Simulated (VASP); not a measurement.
Output of a VASP run:

File OSZICAR:
```
...
   7 F= 0.61170271E+01 E0= 0.61171529E+01  d E =-.578349E-01
       N       E                     dE             d eps       ncg     rms          rms(c)
DAV:   1    -0.713910182677E+01    0.56767E-02   -0.57883E-03  2470   0.739E-01    0.554E-02
DAV:   2    -0.713901791759E+01    0.83909E-04   -0.27987E-04  2554   0.185E-01    0.291E-02
DAV:   3    -0.713899092065E+01    0.26997E-04   -0.56229E-05  3130   0.116E-01    0.134E-02
DAV:   4    -0.713898874345E+01    0.21772E-05   -0.49257E-06  2648   0.257E-02    0.943E-03
DAV:   5    -0.713898828962E+01    0.45383E-06   -0.92440E-07  1188   0.137E-02
   8 F= 0.61170158E+01 E0= 0.61171778E+01  d E =-.578463E-01
       N       E                     dE             d eps       ncg     rms          rms(c)
DAV:   1    -0.725487170335E+01   -0.11588E+00   -0.50501E-01  2740   0.112E+01    0.784E-01
DAV:   2    -0.724446861937E+01    0.10403E-01   -0.25843E-02  2690   0.283E+00    0.265E-01
DAV:   3    -0.724204938687E+01    0.24192E-02   -0.63733E-03  2710   0.134E+00    0.100E-01
DAV:   4    -0.724193804451E+01    0.11134E-03   -0.34719E-04  3102   0.202E-01    0.112E-01
DAV:   5    -0.724191174367E+01    0.26301E-04   -0.73193E-05  2834   0.116E-01    0.177E-02
DAV:   6    -0.724191196271E+01   -0.21905E-06   -0.13157E-05  2692   0.473E-02    0.532E-03
DAV:   7    -0.724191190691E+01    0.55801E-07   -0.37033E-07  1108   0.102E-02
   9 F= 0.61173285E+01 E0= 0.61175299E+01  d E =0.312750E-03
       N       E                     dE             d eps       ncg     rms          rms(c)
DAV:   1    -0.718980854826E+01    0.52103E-01   -0.15201E-01  2742   0.604E+00    0.436E-01
DAV:   2    -0.718663516885E+01    0.31734E-02   -0.79458E-03  2702   0.160E+00    0.145E-01
DAV:   3    -0.718591125929E+01    0.72391E-03   -0.18905E-03  2702   0.730E-01    0.547E-02
DAV:   4    -0.718587554592E+01    0.35713E-04   -0.10846E-04  3122   0.114E-01    0.614E-02
DAV:   5    -0.718586778656E+01    0.77594E-05   -0.23172E-05  2780   0.647E-02    0.834E-03
DAV:   6    -0.718586789150E+01   -0.10494E-06   -0.37198E-06  2040   0.253E-02
  10 F= 0.61164174E+01 E0= 0.61165938E+01  d E =-.598330E-03
       N       E                     dE             d eps       ncg     rms          rms(c)
DAV:   1    -0.716357424023E+01    0.22294E-01   -0.84229E-02  2274   0.299E+00    0.223E-01
DAV:   2    -0.716267129045E+01    0.90295E-03   -0.46007E-03  2450   0.761E-01    0.122E-01
DAV:   3    -0.716238010253E+01    0.29119E-03   -0.49403E-04  3198   0.334E-01    0.432E-02
DAV:   4    -0.716232182064E+01    0.58282E-04   -0.98902E-05  3210   0.154E-01    0.214E-02
DAV:   5    -0.716231743897E+01    0.43817E-05   -0.12623E-05  3154   0.407E-02    0.110E-02
DAV:   6    -0.716231733471E+01    0.10426E-06   -0.51029E-07  1118   0.665E-03
  11 F= 0.61161069E+01 E0= 0.61163586E+01  d E =-.310578E-03
       N       E                     dE             d eps       ncg     rms          rms(c)
DAV:   1    -0.716688695289E+01   -0.45695E-02   -0.30177E-03  2274   0.572E-01    0.422E-02
DAV:   2    -0.716685459046E+01    0.32362E-04   -0.16546E-04  2430   0.144E-01    0.233E-02
DAV:   3    -0.716684420352E+01    0.10387E-04   -0.17767E-05  3204   0.630E-02    0.831E-03
DAV:   4    -0.716684203576E+01    0.21678E-05   -0.25352E-06  1568   0.292E-02    0.327E-03
DAV:   5    -0.716684196969E+01    0.66063E-07   -0.18442E-06  1466   0.123E-02
  12 F= 0.61160894E+01 E0= 0.61163267E+01  d E =-.328085E-03
```

OUTCAR:
```
------------------------ aborting loop because EDIFF is reached ----------------------------------------
  FORCE on cell =-STRESS in cart. coord.  units (eV):
  Direction    XX          YY          ZZ          XY          YZ          ZX
  --------------------------------------------------------------------------------------
  Total       13.2684169     13.2685379     13.2916477     -0.0000000     -0.0000000     -0.0000000
  in kB      299.6721859    299.6749189    300.1968635     -0.0000000     -0.0000000     -0.0000000
  external PRESSURE =      -0.1520106 kB  Pullay stress =     300.0000000 kB
  volume of cell :       70.94
      direct lattice vectors                 reciprocal lattice vectors
     1.741193568 -3.015849478 -0.000000000     0.287159342 -0.165790768  0.000000000
     1.741193568  3.015849478  0.000000000     0.287159342  0.165790768  0.000000000
    -0.000000000 -0.000000000  6.754551903    -0.000000000 -0.000000000  0.148048311
  FREE ENERGIE OF THE ION-ELECTRON SYSTEM (eV)
  ---------------------------------------------------
  free  energy   TOTEN  =        -7.1668419697 eV

  energy  without entropy=       -7.1661299356  energy(sigma->0) =       -7.16660463
  enthalpy is  TOTEN    =         6.1160893605 eV   P V=       13.2829313302

 reached required accuracy - stopping structural energy minimisation
```
(Selected blocks of OUTCAR.)

### POSCAR
```
PbI2
1
    1.8298271652    -3.1693581704    -0.0000000000
    1.8298271652     3.1693581704    -0.0000000000
   -0.0000000000    -0.0000000000     6.7396855026
Pb I
1 2
Direct
  0.0000000000   0.0000000000   0.0000000000
  0.3333330000   0.6666670000   0.3145386033
  0.6666670000   0.3333330000   0.6854613967
```

Q: Reconstruct the remaining input files.

A: One answer among several that fit: the input of the run itself, LDA (Ceperley-Alder, Perdew-Zunger), plane waves, VASP's LDA PAW potentials (set 64).

**INCAR**
```
SYSTEM=PbI2
PREC=Accurate; ENCUT=500; LREAL=.FALSE.
LASPH=.TRUE.
EDIFF=1E-6; NELM=100; ALGO=Normal
LMAXMIX=4
ISMEAR=1; SIGMA=0.1
IBRION=2; NSW=40; ISIF=3
EDIFFG=-0.02; PSTRESS=300
LWAVE=.FALSE.; LCHARG=.FALSE.
```

KPOINTS:
```
Automatic
0
G
  10 10 5
0 0 0
```

POTCAR, in this order: Pb_d I (LDA.64 set). Program: vasp_std.

Energy and stress use the plane-wave basis of the starting cell.

The compound is PbI2 in the 1T layered structure. This run relaxes it under an external pressure of 30 GPa. Symmetry was kept, so distortions that lower it aren't found.
